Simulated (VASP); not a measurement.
All values below come from LDA (Ceperley-Alder, Perdew-Zunger), VASP's LDA PAW potentials (set 64) (plane waves; VASP).

VASP ran on this input.

File POSCAR:
```
TiN
1
    0.0000000000     2.1200000000     2.1200000000
    2.1200000000     0.0000000000     2.1200000000
    2.1200000000     2.1200000000     0.0000000000
Ti N
1 1
Direct
  0.0000000000   0.0000000000   0.0000000000
  0.5000000000   0.5000000000   0.5000000000
```

**INCAR**
```
# general
SYSTEM  = TiN
PREC    = Accurate
ENCUT   = 520
LREAL   = .False.
LASPH   = .True.

# electronic loop
EDIFF   = 1E-6
NELM    = 100
ALGO    = Normal
LMAXMIX = 4

# smearing
ISMEAR  = 1
SIGMA   = 0.1

# ions
IBRION  = 2
NSW     = 60
ISIF    = 3
EDIFFG  = -0.01

# output
LWAVE   = .False.
LCHARG  = .False.
```

### KPOINTS
```
Automatic mesh
0
Gamma
13 13 13
0 0 0
```

POTCAR, in this order: Ti_sv N (LDA.64 set). Program: vasp_std.

The run wrote:

### OSZICAR
```
       N       E                     dE             d eps       ncg     rms          rms(c)
DAV:   1     0.139913852105E+03    0.13991E+03   -0.90699E+03  2016   0.169E+03
DAV:   2    -0.140245046794E+02   -0.15394E+03   -0.14781E+03  2152   0.415E+02
DAV:   3    -0.261160564596E+02   -0.12092E+02   -0.11769E+02  2448   0.112E+02
DAV:   4    -0.267292979543E+02   -0.61324E+00   -0.61136E+00  2784   0.236E+01
DAV:   5    -0.267462519736E+02   -0.16954E-01   -0.16952E-01  2636   0.346E+00    0.181E+01
DAV:   6    -0.220640774133E+02    0.46822E+01   -0.32250E+01  2448   0.712E+01    0.685E+00
DAV:   7    -0.216901944090E+02    0.37388E+00   -0.36643E+00  2460   0.241E+01    0.480E+00
DAV:   8    -0.217611026971E+02   -0.70908E-01   -0.12380E+00  2220   0.156E+01    0.396E+00
DAV:   9    -0.216433238785E+02    0.11778E+00   -0.32518E-01  2200   0.846E+00    0.100E+00
DAV:  10    -0.216407666578E+02    0.25572E-02   -0.80796E-02  2208   0.415E+00    0.636E-01
DAV:  11    -0.216386509778E+02    0.21157E-02   -0.96065E-03  2200   0.139E+00    0.136E-01
DAV:  12    -0.216385659876E+02    0.84990E-04   -0.11373E-03  3028   0.505E-01    0.443E-02
DAV:  13    -0.216385497312E+02    0.16256E-04   -0.13721E-04  2608   0.169E-01    0.119E-02
DAV:  14    -0.216385494925E+02    0.23877E-06   -0.62879E-06  2320   0.265E-02
   1 F= -.21638549E+02 E0= -.21638313E+02  d E =-.216385E+02
       N       E                     dE             d eps       ncg     rms          rms(c)
DAV:   1    -0.236736807011E+02   -0.20351E+01   -0.55365E+01  2024   0.117E+02    0.143E+01
DAV:   2    -0.217510988096E+02    0.19226E+01   -0.57887E+00  2520   0.428E+01    0.388E+00
DAV:   3    -0.215243211387E+02    0.22678E+00   -0.10867E+00  2404   0.922E+00    0.101E+00
DAV:   4    -0.215345408741E+02   -0.10220E-01   -0.25559E-01  2328   0.609E+00    0.946E-01
DAV:   5    -0.215606594030E+02   -0.26119E-01   -0.41493E-02  3060   0.206E+00    0.463E-01
DAV:   6    -0.215746591413E+02   -0.14000E-01   -0.16194E-02  2320   0.109E+00    0.453E-01
DAV:   7    -0.215798415623E+02   -0.51824E-02   -0.10999E-02  3084   0.109E+00    0.866E-02
DAV:   8    -0.215803377118E+02   -0.49615E-03   -0.80080E-04  2520   0.274E-01    0.179E-02
DAV:   9    -0.215803709277E+02   -0.33216E-04   -0.22132E-04  2788   0.953E-02    0.234E-02
DAV:  10    -0.215803717055E+02   -0.77776E-06   -0.10098E-05  2136   0.326E-02    0.814E-03
DAV:  11    -0.215803714919E+02    0.21358E-06   -0.92631E-07  1112   0.107E-02
   2 F= -.21580371E+02 E0= -.21580066E+02  d E =0.581780E-01
       N       E                     dE             d eps       ncg     rms          rms(c)
DAV:   1    -0.225081789337E+02   -0.92781E+00   -0.21685E+01  2024   0.801E+01    0.932E+00
DAV:   2    -0.217419521234E+02    0.76623E+00   -0.37340E+00  2160   0.309E+01    0.249E+00
DAV:   3    -0.216427089520E+02    0.99243E-01   -0.65260E-01  2440   0.750E+00    0.881E-01
DAV:   4    -0.216501317941E+02   -0.74228E-02   -0.15859E-01  2220   0.452E+00    0.579E-01
DAV:   5    -0.216656266712E+02   -0.15495E-01   -0.25097E-02  3180   0.133E+00    0.393E-01
DAV:   6    -0.216695486651E+02   -0.39220E-02   -0.23155E-03  2292   0.374E-01    0.274E-01
DAV:   7    -0.216744896954E+02   -0.49410E-02   -0.83911E-03  3200   0.574E-01    0.811E-02
DAV:   8    -0.216746939368E+02   -0.20424E-03   -0.66013E-04  2156   0.208E-01    0.965E-03
DAV:   9    -0.216747055977E+02   -0.11661E-04   -0.63993E-05  3044   0.554E-02    0.769E-03
DAV:  10    -0.216747059993E+02   -0.40156E-06   -0.14822E-06  1704   0.122E-02
   3 F= -.21674706E+02 E0= -.21674442E+02  d E =-.361565E-01
       N       E                     dE             d eps       ncg     rms          rms(c)
DAV:   1    -0.216748475678E+02   -0.14197E-03   -0.33901E-03  2024   0.956E-01    0.111E-01
DAV:   2    -0.216747301369E+02    0.11743E-03   -0.47036E-04  2128   0.358E-01    0.295E-02
DAV:   3    -0.216747168095E+02    0.13327E-04   -0.86638E-05  2352   0.835E-02    0.103E-02
DAV:   4    -0.216747176912E+02   -0.88164E-06   -0.25268E-05  2288   0.584E-02    0.775E-03
DAV:   5    -0.216747192557E+02   -0.15645E-05   -0.24657E-06  2044   0.156E-02    0.531E-03
DAV:   6    -0.216747207541E+02   -0.14984E-05   -0.21446E-06  1688   0.103E-02    0.460E-03
DAV:   7    -0.216747212642E+02   -0.51009E-06   -0.12296E-06  1600   0.117E-02
   4 F= -.21674721E+02 E0= -.21674457E+02  d E =-.361718E-01
```

**OUTCAR**
```
------------------------ aborting loop because EDIFF is reached ----------------------------------------
  FORCE on cell =-STRESS in cart. coord.  units (eV):
  Direction    XX          YY          ZZ          XY          YZ          ZX
  --------------------------------------------------------------------------------------
  Total       -0.0030339     -0.0030339     -0.0030339      0.0000000      0.0000000      0.0000000
  in kB       -0.2669481     -0.2669481     -0.2669481      0.0000000      0.0000000      0.0000000
  external PRESSURE =      -0.2669481 kB  Pullay stress =       0.0000000 kB
  volume of cell :       18.21
      direct lattice vectors                 reciprocal lattice vectors
    -0.000000000  2.088110732  2.088110732    -0.239450903  0.239450903  0.239450903
     2.088110732 -0.000000000  2.088110732     0.239450903 -0.239450903  0.239450903
     2.088110732  2.088110732  0.000000000     0.239450903  0.239450903 -0.239450903
 POSITION                                       TOTAL-FORCE (eV/Angst)
 -----------------------------------------------------------------------------------
      4.17622      2.08811      2.08811         0.000000      0.000000     -0.000000
      2.08811      2.08811      2.08811        -0.000000     -0.000000      0.000000
 -----------------------------------------------------------------------------------
    total drift:                                0.000000     -0.000000     -0.000000
  FREE ENERGIE OF THE ION-ELECTRON SYSTEM (eV)
  ---------------------------------------------------
  free  energy   TOTEN  =       -21.6747212642 eV

  energy  without entropy=      -21.6739287582  energy(sigma->0) =      -21.67445710

 reached required accuracy - stopping structural energy minimisation
```
(Selected blocks of OUTCAR.)

### CONTCAR
```
TiN
   1.00000000000000
    -0.0000000000000000    2.0881107321292514    2.0881107321292514
     2.0881107321292514   -0.0000000000000000    2.0881107321292514
     2.0881107321292514    2.0881107321292514    0.0000000000000000
  Ti              N
     1     1
Direct
     0.0000000000000000    1.0000000000000000    1.0000000000000000
     0.5000000000000000    0.5000000000000000    0.5000000000000000
```

**OUTCAR**
```
 val. band max:       11.8537181179   @ k =  -0.1538   0.1538   0.0000

 cond. band min:      11.8822228830   @ k =  -0.3077   0.4615   0.1538


 Fermi energy:        11.8693698504

 k-point     1 :       0.0000    0.0000    0.0000
  band No.  band energies     occupation
      1     -45.2540      2.00000
      2     -21.5724      2.00000
      3     -21.5724      2.00000
      4     -21.5724      2.00000
      5      -5.2929      2.00000
      6       9.7637      2.00000
      7       9.7637      2.00000
      8       9.7637      2.00000
      9      11.1370      2.00000
     10      11.1370      2.00000
     11      11.1370      2.00000
     12      12.4222     -0.00000

 k-point     2 :       0.0769    0.0000    0.0000
  band No.  band energies     occupation
      1     -45.2468      2.00000
      2     -21.6206      2.00000
      3     -21.5763      2.00000
      4     -21.5763      2.00000
      5      -5.1657      2.00000
      6       9.0927      2.00000
      7       9.2469      2.00000
      8       9.2469      2.00000
      9      11.3158      2.00000
     10      11.3158      2.00000
     11      11.4915      2.00000
     12      12.9682     -0.00000

 k-point     3 :       0.1538    0.0000    0.0000
  band No.  band energies     occupation
      1     -45.2269      2.00000
      2     -21.7521      2.00000
      3     -21.5869      2.00000
      4     -21.5869      2.00000
      5      -4.8032      2.00000
      6       7.8363      2.00000
      7       8.3502      2.00000
      8       8.3502      2.00000
      9      11.6779      2.02087
     10      11.6779      2.02087
     11      11.9745     -0.05937
     12      14.0977      0.00000

 k-point     4 :       0.2308    0.0000    0.0000
  band No.  band energies     occupation
      1     -45.1986      2.00000
      2     -21.9330      2.00000
      3     -21.6018      2.00000
      4     -21.6018      2.00000
      5      -4.2594      2.00000
      6       6.4731      2.00000
...
```

Energy and stress use the plane-wave basis of the starting cell.

The compound is TiN in the rock salt structure. This run relaxes it. Symmetry was kept, so distortions that lower it aren't found. The electron count is odd and the run is not spin-polarised, which forces a metal.
